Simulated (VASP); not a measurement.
# Hf3SnS4 (I-43m) in VASP: a series of runs

The runs below take Hf3SnS4 through relaxation of cell and atoms, with PBE.

Everything below comes from runs of VASP 6.6.1. Logs are shortened: lines on timing, memory, paths and dates and some standing lists are left out, and cuts for length are marked.

## (1) The structure

It takes space group I-43m (No. 217, cubic). The conventional cell has a = 7.197 Å, b = 7.197 Å, c = 7.197 Å, α = 90.00°, β = 90.00°, γ = 90.00°. Around Hf (site symmetry -42m) lie 4 S at 2.96 Å. Sn (site symmetry -43m) has 4 S at 2.39 Å as nearest neighbours. Around S (site symmetry 3m) lie 1 Sn at 2.39 Å.

The cell was built by a generator and needn't be a form met in nature.

## (2) Relaxation of cell and atoms, PBE

INCAR

```
SYSTEM = Hf3SnS4
  ALGO = Fast
  EDIFF = 1E-4
  EDIFFG = -0.08
  ENCUT = 520
  GGA = PE
  IBRION = 2
  ISIF = 3
  ISMEAR = 0
  LASPH = .TRUE.
  LCHARG = .FALSE.
  LREAL = .FALSE.
  LWAVE = .FALSE.
  NELM = 60
  NSW = 24
  PREC = Normal
  SIGMA = 0.15
```

KPOINTS

```
k-points
0
G
  3 3 3
  0 0 0
```

POSCAR

```
Hf3SnS4
1.0
   -3.5986563900      3.5986563900      3.5986563900
    3.5986563900     -3.5986563900      3.5986563900
    3.5986563900      3.5986563900     -3.5986563900
Hf Sn S
3 1 4
Direct
    0.5000000000      0.0000000000      0.5000000000
    0.0000000000      0.5000000000      0.5000000000
    0.5000000000      0.5000000000      0.0000000000
    0.0000000000      0.0000000000      0.0000000000
    0.0000000000      0.0000000000      0.3841757500
    0.0000000000      0.3841757500      0.0000000000
    0.3841757500      0.0000000000      0.0000000000
    0.6158242500      0.6158242500      0.6158242500
```

Potentials or basis: VASP PAW PBE potentials, release 64 (Hf_pv, Sn_d, S).

Launch:

```sh
cat potpaw_PBE.64/Hf_pv/POTCAR potpaw_PBE.64/Sn_d/POTCAR potpaw_PBE.64/S/POTCAR > POTCAR
mpirun -np 1 vasp_std > vasp.out
```

OUTCAR:

```text
SYSTEM = Hf3SnS4
   EDIFF = 1E-4
   EDIFFG = -0.08
   ENCUT = 520
   GGA = PE
   IBRION = 2
   ISIF = 3
   ISMEAR = 0
   LASPH = .TRUE.
   LREAL = .FALSE.
   NELM = 60
   NSW = 24
   PREC = Normal

 ion  position               nearest neighbor table
   1  0.500  0.000  0.500-   6 2.96   8 2.96   7 2.96   5 2.96   3 3.60   4 3.60   3 3.60   2 3.60
                             4 3.60   2 3.60
   2  0.000  0.500  0.500-   7 2.96   8 2.96   6 2.96   5 2.96   3 3.60   4 3.60   1 3.60   4 3.60
                             3 3.60   1 3.60
   3  0.500  0.500  0.000-   5 2.96   8 2.96   7 2.96   6 2.96   2 3.60   4 3.60   1 3.60   1 3.60
                             2 3.60   4 3.60
   4  0.000  0.000  0.000-   5 2.39   6 2.39   7 2.39   8 2.39   2 3.60   3 3.60   1 3.60   2 3.60
                             1 3.60   3 3.60
   5  0.000  0.000  0.384-   4 2.39   3 2.96   1 2.96   2 2.96
   6  0.000  0.384  0.000-   4 2.39   1 2.96   2 2.96   3 2.96
   7  0.384  0.000  0.000-   4 2.39   2 2.96   1 2.96   3 2.96
   8  0.616  0.616  0.616-   4 2.39   2 2.96   3 2.96   1 2.96

  LATTYP: Found a body centered cubic cell.
 ALAT       =     7.1973127800

  Lattice vectors:

 A1 = (  -3.5986563900,   3.5986563900,   3.5986563900)
 A2 = (   3.5986563900,  -3.5986563900,   3.5986563900)
 A3 = (   3.5986563900,   3.5986563900,  -3.5986563900)

Analysis of symmetry for initial positions (statically):
=====================================================================
 Subroutine PRICEL returns:
 Original cell was already a primitive cell.

 Routine SETGRP: Setting up the symmetry group for a
 body centered cubic supercell.

 Subroutine GETGRP returns: Found 24 space group operations
 (whereof 24 operations were pure point group operations)
 out of a pool of 48 trial point group operations.

The static configuration has the point symmetry T_d .

Analysis of symmetry for dynamics (positions and initial velocities):
=====================================================================
 Subroutine PRICEL returns:
 Original cell was already a primitive cell.

 Routine SETGRP: Setting up the symmetry group for a
 body centered cubic supercell.

 Subroutine GETGRP returns: Found 24 space group operations
 (whereof 24 operations were pure point group operations)
 out of a pool of 48 trial point group operations.

The dynamic configuration has the point symmetry T_d .

 Subroutine INISYM returns: Found 24 space group operations
 (whereof 24 operations are pure point group operations),
 and found     1 'primitive' translations

----------------------------------------------------------------------------------------

                                     Primitive cell

  volume of cell :     186.4151

  direct lattice vectors                    reciprocal lattice vectors
    -3.598656390  3.598656390  3.598656390     0.000000000  0.138940745  0.138940745
     3.598656390 -3.598656390  3.598656390     0.138940745  0.000000000  0.138940745
     3.598656390  3.598656390 -3.598656390     0.138940745  0.138940745  0.000000000

  length of vectors
     6.233055706  6.233055706  6.233055706     0.196491886  0.196491886  0.196491886

  position of ions in fractional coordinates (direct lattice)
     0.500000000  0.000000000  0.500000000
     0.000000000  0.500000000  0.500000000
     0.500000000  0.500000000  0.000000000
     0.000000000  0.000000000  0.000000000
     0.000000000  0.000000000  0.384175750
     0.000000000  0.384175750  0.000000000
     0.384175750  0.000000000  0.000000000
     0.615824250  0.615824250  0.615824250

  ion indices of the primitive-cell ions
   primitive index   ion index
                 1           1
                 2           2
                 3           3
                 4           4
                 5           5
                 6           6
                 7           7
                 8           8

----------------------------------------------------------------------------------------

 KPOINTS: k-points

Automatic generation of k-mesh.
 Grid dimensions read from file:
 generate k-points for:    3    3    3

 Generating k-lattice:

  Cartesian coordinates                     Fractional coordinates (reciprocal lattice)
     0.000000000  0.046313582  0.046313582     0.333333333  0.000000000  0.000000000
     0.046313582  0.000000000  0.046313582     0.000000000  0.333333333  0.000000000
     0.046313582  0.046313582  0.000000000     0.000000000  0.000000000  0.333333333

  Length of vectors
     0.065497295  0.065497295  0.065497295

  Shift w.r.t. Gamma in fractional coordinates (k-lattice)
     0.000000000  0.000000000  0.000000000

 Subroutine IBZKPT returns following result:
 ===========================================

 Found      4 irreducible k-points:

 Following reciprocal coordinates:
            Coordinates               Weight
  0.000000  0.000000  0.000000      1.000000
  0.333333  0.000000  0.000000     12.000000
[... 29 lines left out ...]
   TEBEG  =    0.0;   TEEND  =   0.0 temperature during run
   PSTRESS=    0.0 pullay stress
   NELECT =      68.0000    total number of electrons
   NUPDOWN=      -1.0000    fix difference up-down
   EMIN   =  10.00;   EMAX   =-10.00  energy-range for DOS
   EFERMI =   0.00;   METHOD = LEGACY
   ISMEAR =     0;   SIGMA  =   0.15  broadening in eV -4-tet -1-fermi 0-gaus
   EFERMI_NEDOS =   21; number of points for ismear=-14 and -15
   IALGO  =     68    algorithm
   IMIX   =      4    mixing-type and parameters
     AMIX     =   0.40;   BMIX     =  1.00
     AMIX_MAG =   1.60;   BMIX_MAG =  1.00
  volume/ion in A,a.u.               =      23.30       157.25
  Fermi-wavevector in a.u.,A,eV,Ry     =   1.169726  2.210461 18.616288  1.368259
  Thomas-Fermi vector in A             =   2.306195
   LORBIT       =      0    0 simple, 1 ext, 2 COOP (PROOUT), +10 PAW based schemes
   GGA     = PE    functional components
   LHFCALC =     F    Hartree Fock is set to
   AEXX    =    0.0000 exact exchange contribution
   IVDW    =     0    specifies the selected vdW correction
   LEPSILON=     F    determine dielectric tensor
   LRPA    =     F    only Hartree local field effects (RPA)
 conjugate gradient relaxation of ions
 non-spin polarized calculation
 RMM-DIIS sequential band-by-band and
 Gauss-broadening in eV      SIGMA  =   0.15
  energy-cutoff  :      520.00
  volume of cell :      186.42
 maximum number of plane-waves:      5039
   NGX = 23   NGY = 23   NGZ = 23

--------------------------------------- Ionic step        1  -------------------------------------------

 number of electron      68.0000004 magnetization

 Free energy of the ion-electron system (eV)
  ---------------------------------------------------
  ext. energy  EPLUGINS =         0.00000000
  ---------------------------------------------------
  free energy    TOTEN  =       -49.82566763 eV

  energy without entropy =      -49.80519568  energy(sigma->0) =      -49.81543166

------------------------ aborting loop because EDIFF is reached ----------------------------------------

  FORCE on cell =-STRESS in cart. coord.  units (eV):
  Direction    XX          YY          ZZ          XY          YZ          ZX
  --------------------------------------------------------------------------------------
  -------------------------------------------------------------------------------------
  Total       -8.8164296     -8.8164296     -8.8164296      0.0000000     -0.0000000     -0.0000000
  in kB      -75.7743453    -75.7743453    -75.7743453      0.0000000     -0.0000000     -0.0000000
  external PRESSURE =     -75.7743453 kB  Pullay stress =       0.0000000 kB
[... 107 lines left out ...]
  FREE ENERGIE OF THE ION-ELECTRON SYSTEM (eV)
  ---------------------------------------------------
  free  energy   TOTEN  =       -51.5882791846 eV

  energy  without entropy=      -51.5430900451  energy(sigma->0) =      -51.56568461

 E-fermi :  10.2433     XC(G=0): -12.1055

 val. band max:       10.2334731304   @ k =  -0.3333   0.3333   0.3333
 cond. band min:      10.3196664360   @ k =   0.3333   0.0000   0.0000
 fundamental gap:      0.0861933056
 Fermi energy:        10.2432899919

 k-point     1 :       0.0000    0.0000    0.0000
  band No.  band energies     occupation
      1     -21.5580      2.00000
      2     -21.5580      2.00000
      3     -21.5580      2.00000
      4     -21.3821      2.00000
      5     -21.3821      2.00000
      6     -21.3821      2.00000
[... 161 lines left out ...]
     39      13.2457      0.00000
     40      13.2660      0.00000

[... ionic steps 4 to 8 ...]

--------------------------------------- Ionic step        9  -------------------------------------------

 number of electron      67.9999992 magnetization

------------------------ aborting loop because EDIFF is reached ----------------------------------------

  FORCE on cell =-STRESS in cart. coord.  units (eV):
  Direction    XX          YY          ZZ          XY          YZ          ZX
  --------------------------------------------------------------------------------------
  -------------------------------------------------------------------------------------
  Total       -1.2464373     -1.2464373     -1.2464373      0.0000000      0.0000000      0.0000000
  in kB      -13.9744929    -13.9744929    -13.9744929      0.0000000      0.0000000      0.0000000
  external PRESSURE =     -13.9744929 kB  Pullay stress =       0.0000000 kB
[... 69 lines left out ...]
  energy  without entropy=      -54.9403910073  energy(sigma->0) =      -54.99353441

--------------------------------------- Ionic step       11  -------------------------------------------

 number of electron      67.9999995 magnetization

 Free energy of the ion-electron system (eV)
  ---------------------------------------------------
  ext. energy  EPLUGINS =         0.00000000
  ---------------------------------------------------
  free energy    TOTEN  =       -55.05116476 eV

  energy without entropy =      -54.94416227  energy(sigma->0) =      -54.99766351

 E-fermi :   8.8790     XC(G=0): -11.5915

 val. band max:        8.8114508511   @ k =   0.3333   0.0000   0.0000
 cond. band min:       8.8894469799   @ k =  -0.3333   0.3333   0.3333
 fundamental gap:      0.0779961289
 Fermi energy:         8.8789927098

 k-point     1 :       0.0000    0.0000    0.0000
  band No.  band energies     occupation
      1     -23.1192      2.00000
      2     -23.1192      2.00000
      3     -23.1192      2.00000
      4     -23.0044      2.00000
      5     -23.0044      2.00000
      6     -23.0044      2.00000
[... 196 lines left out ...]
  FREE ENERGIE OF THE ION-ELECTRON SYSTEM (eV)
  ---------------------------------------------------
  free  energy   TOTEN  =       -55.0511647576 eV

  energy  without entropy=      -54.9441622711  energy(sigma->0) =      -54.99766351

 reached required accuracy - stopping structural energy minimisation
```

Run time: 3.5 min. Hardware: 1 thread of Intel Xeon Platinum 8259CL at 2.50GHz (Skylake/Cascade Lake), shared host; peak memory 0.23 GiB.

What came out:

| Item | Value |
| --- | --- |
| Free energy | -55.0512 eV |
| Relaxed volume | 17.50 Å³/atom |
| Relaxed cell | a = 5.666 Å, b = 5.666 Å, c = 5.666 Å, α = 109.47°, β = 109.47°, γ = 109.47° |
| Space group after relaxing (to 0.05 Å) | Im-3m (No. 229) |
| Energy gained by relaxing | 653.2 meV/atom |
| Ionic steps | 11 |
| Pressure after relaxing | 0.4 GPa |
| Largest force after relaxing | 0.010 eV/Å |
| Band gap on the k mesh | none (metal or under the smearing width) |

Forces in eV/Å, atoms in the order of the input:
```
Hf   0.000  0.000  0.000
Hf   0.000  0.000  0.000
Hf   0.000  0.000  0.000
Sn   0.000  0.000  0.000
S    0.006  0.006 -0.006
S    0.006 -0.006  0.006
S   -0.006  0.006  0.006
S   -0.006 -0.006 -0.006
```

Step by step:
```csv
step,energy change (eV),largest force (eV/Å),pressure (GPa),volume (Å³)
1,0.0000,1.8496,-7.58,186.42
2,-1.5349,2.7701,0.49,158.24
3,-1.7626,3.3937,8.61,143.39
4,-2.5655,2.9955,9.15,138.95
5,-3.9211,1.6218,16.52,126.15
6,-4.9054,0.8597,2.93,137.97
7,-5.0661,0.6470,-2.20,144.04
8,-5.0659,0.6670,-1.81,143.66
9,-5.1242,0.5338,-1.40,142.90
10,-5.2210,0.1291,-0.09,140.64
11,-5.2255,0.0103,0.38,140.01
```

Final structure:
```xyz
8
Lattice="-3.2712 3.2712 3.2712 3.2712 -3.2712 3.2712 3.2712 3.2712 -3.2712" Properties=species:S:1:pos:R:3 pbc="T T T"
Hf    3.2712    0.0000    3.2712
Hf    3.2712    0.0000    0.0000
Hf    0.0000    0.0000    3.2712
Sn    3.2712   -3.2712    3.2712
S     1.6343    1.6343   -1.6343
S     1.6343   -1.6343    1.6343
S     4.9080    1.6343    1.6343
S     1.6368    1.6368    1.6368
```

Levels at points of the mesh, in eV from the Fermi level:
```
           k point  band 30  band 31  band 32  band 33  band 34  band 35  band 36  band 37  band 38  band 39
(0.00, 0.00, 0.00)    -2.90    -2.03    -2.03    -1.91    -1.07    -1.07    -0.77     0.44     0.44     0.45
```

Caveat: the k mesh is coarse (spacing up to 0.41 Å⁻¹), so the values aren't converged; the volume moved by over 15 % at a fixed basis, so the end points are rough; the relaxation stopped at a loose force limit of 0.08 eV/Å, so its end isn't a converged minimum. Spin-orbit coupling is left out, which matters for the levels of Hf.

## (3) Relaxation of cell and atoms, PBE

This run uses another cell than the first one, of 23.47 Å³/atom, 1.007 times its volume.

INCAR is that of step 2.

KPOINTS is that of step 2.

POSCAR

```
Hf3SnS4
1.0
   -3.6072254300      3.6072254300      3.6072254300
    3.6072254300     -3.6072254300      3.6072254300
    3.6072254300      3.6072254300     -3.6072254300
Hf Sn S
3 1 4
Direct
    0.0000000000      0.5000000000      0.5000000000
    0.5000000000      0.0000000000      0.5000000000
    0.5000000000      0.5000000000      0.0000000000
    0.0000000000      0.0000000000      0.0000000000
    0.5000000000      0.5000000000      0.5000000000
    0.0000000000      0.0000000000      0.5000000000
    0.0000000000      0.5000000000      0.0000000000
    0.5000000000      0.0000000000      0.0000000000
```

Potentials or basis: VASP PAW PBE potentials, release 64 (Hf_pv, Sn_d, S).

Launch:

```sh
cat potpaw_PBE.64/Hf_pv/POTCAR potpaw_PBE.64/Sn_d/POTCAR potpaw_PBE.64/S/POTCAR > POTCAR
mpirun -np 1 vasp_std > vasp.out
```

Run time: 76 s. Hardware: 1 thread of Intel Xeon Platinum 8259CL at 2.50GHz (Skylake/Cascade Lake), shared host; peak memory 0.22 GiB.

The run converged. Its results:

```
Free energy                            : -55.0521 eV
Relaxed volume                         : 17.59 Å³/atom
Relaxed cell                           : a = 5.675 Å, b = 5.675 Å, c = 5.675 Å, α = 109.47°, β = 109.47°, γ = 109.47°
Space group after relaxing (to 0.05 Å) : Im-3m (No. 229)
Energy gained by relaxing              : 409.0 meV/atom
Ionic steps                            : 3
Pressure after relaxing                : -0.1 GPa
Band gap on the k mesh                 : none (metal or under the smearing width)
```

The path:
```csv
step,energy change (eV),largest force (eV/Å),pressure (GPa),volume (Å³)
1,0.0000,0.0000,-17.36,187.75
2,-2.7199,0.0000,14.03,126.77
3,-3.2723,0.0000,-0.06,140.72
```

Final structure:
```yaml
crystal:
  lattice:
    - [-3.27668, 3.27668, 3.27668]
    - [3.27668, -3.27668, 3.27668]
    - [3.27668, 3.27668, -3.27668]
  atoms:
    - { symbol: Hf, position: [0.00000, 0.50000, 0.50000] }
    - { symbol: Hf, position: [0.50000, 0.00000, 0.50000] }
    - { symbol: Hf, position: [0.50000, 0.50000, 0.00000] }
    - { symbol: Sn, position: [0.00000, 0.00000, 0.00000] }
    - { symbol: S, position: [0.50000, 0.50000, 0.50000] }
    - { symbol: S, position: [0.00000, 0.00000, 0.50000] }
    - { symbol: S, position: [0.00000, 0.50000, 0.00000] }
    - { symbol: S, position: [0.50000, 0.00000, 0.00000] }
```

Levels at points of the mesh, in eV from the Fermi level:
| k point | band 31 | band 32 | band 33 | band 34 | band 35 | band 36 | band 37 | band 38 |
| --- | --- | --- | --- | --- | --- | --- | --- | --- |
| (0.00, 0.00, 0.00) | -2.02 | -2.02 | -1.91 | -1.06 | -1.06 | -0.79 | 0.45 | 0.68 |

Caveat: the k mesh is coarse (spacing up to 0.41 Å⁻¹), so the values aren't converged; the volume moved by over 15 % at a fixed basis, so the end points are rough; the relaxation stopped at a loose force limit of 0.08 eV/Å, so its end isn't a converged minimum. Spin-orbit coupling is left out, which matters for the levels of Hf.

## (4) Relaxation of cell and atoms, PBE

This run uses another cell than the first one, of 23.64 Å³/atom, 1.014 times its volume.

INCAR is that of step 3.

KPOINTS is that of step 3.

POSCAR

```
Hf3SnS4
1.0
    5.7398259200      0.0000000000      0.0000000000
    0.0000000000      5.7398259200      0.0000000000
    0.0000000000      0.0000000000      5.7398259200
Hf Sn S
3 1 4
Direct
    0.0000000000      0.5000000000      0.5000000000
    0.5000000000      0.0000000000      0.5000000000
    0.5000000000      0.5000000000      0.0000000000
    0.5000000000      0.5000000000      0.5000000000
    0.2554000000      0.2554000000      0.2554000000
    0.2554000000      0.7446000000      0.7446000000
    0.7446000000      0.7446000000      0.2554000000
    0.7446000000      0.2554000000      0.7446000000
```

Launch:

```sh
cat potpaw_PBE.64/Hf_pv/POTCAR potpaw_PBE.64/Sn_d/POTCAR potpaw_PBE.64/S/POTCAR > POTCAR
mpirun -np 1 vasp_std > vasp.out
```

Run time: 2.7 min. Hardware: 1 thread of Intel Xeon Platinum 8259CL at 2.50GHz (Skylake/Cascade Lake), shared host; peak memory 0.2 GiB.

The run converged. Its results:

* Free energy: -56.3206 eV
* Relaxed volume: 22.03 Å³/atom
* Relaxed cell: a = 5.606 Å, b = 5.606 Å, c = 5.606 Å, α = 90.00°, β = 90.00°, γ = 90.00°
* Space group after relaxing (to 0.05 Å): P-43m (No. 215)
* Energy gained by relaxing: 739.8 meV/atom
* Ionic steps: 10
* Pressure after relaxing: 0.0 GPa
* Largest force after relaxing: 0.023 eV/Å
* Band gap on the k mesh: 0.63 eV, indirect (least direct gap 0.91 eV)

Forces on the atoms (eV/Å):
```
Hf   0.000  0.000  0.000
Hf   0.000  0.000  0.000
Hf   0.000  0.000  0.000
Sn   0.000  0.000  0.000
S    0.013  0.013  0.013
S    0.013 -0.013 -0.013
S   -0.013 -0.013  0.013
S   -0.013  0.013 -0.013
```

Step by step:
| step | energy change (eV) | largest force (eV/Å) | pressure (GPa) | volume (Å³) |
| --- | --- | --- | --- | --- |
| 1 | 0.0000 | 5.0938 | 12.80 | 189.10 |
| 2 | -2.2295 | 0.5029 | -11.11 | 245.64 |
| 3 | -2.9731 | 1.8873 | -6.17 | 225.36 |
| 4 | -2.9791 | 2.0576 | -5.51 | 223.32 |
| 5 | -4.5084 | 1.4599 | -5.02 | 207.14 |
| 6 | -5.9059 | 0.2801 | -0.93 | 177.34 |
| 7 | -5.9074 | 0.1339 | -1.32 | 179.01 |
| 8 | -5.9083 | 0.2030 | -1.24 | 178.18 |
| 9 | -5.8927 | 0.2654 | 2.19 | 173.20 |
| 10 | -5.9186 | 0.0226 | 0.05 | 176.22 |

Final structure:
```yaml
crystal:
  lattice:
    - [5.60637, 0.00000, 0.00000]
    - [0.00000, 5.60637, 0.00000]
    - [0.00000, 0.00000, 5.60637]
  atoms:
    - { symbol: Hf, position: [0.00000, 0.50000, 0.50000] }
    - { symbol: Hf, position: [0.50000, 0.00000, 0.50000] }
    - { symbol: Hf, position: [0.50000, 0.50000, 0.00000] }
    - { symbol: Sn, position: [0.50000, 0.50000, 0.50000] }
    - { symbol: S, position: [0.20016, 0.20016, 0.20016] }
    - { symbol: S, position: [0.20016, 0.79984, 0.79984] }
    - { symbol: S, position: [0.79984, 0.79984, 0.20016] }
    - { symbol: S, position: [0.79984, 0.20016, 0.79984] }
```

Levels at points of the mesh, in eV from the valence-band top:
```csv
k point,band 30,band 31,band 32,band 33,band 34,band 35,band 36,band 37,band 38,band 39
"(0.00, 0.00, 0.00)",-2.30,-2.30,-0.98,-0.98,-0.98,1.26,1.42,1.42,2.16,2.16
```

Caveat: spin-orbit coupling is left out, which moves the levels of the heavy elements; an odd mesh through Γ misses points on the zone boundary, where band edges often lie; the relaxation stopped at a loose force limit of 0.08 eV/Å, so its end isn't a converged minimum.
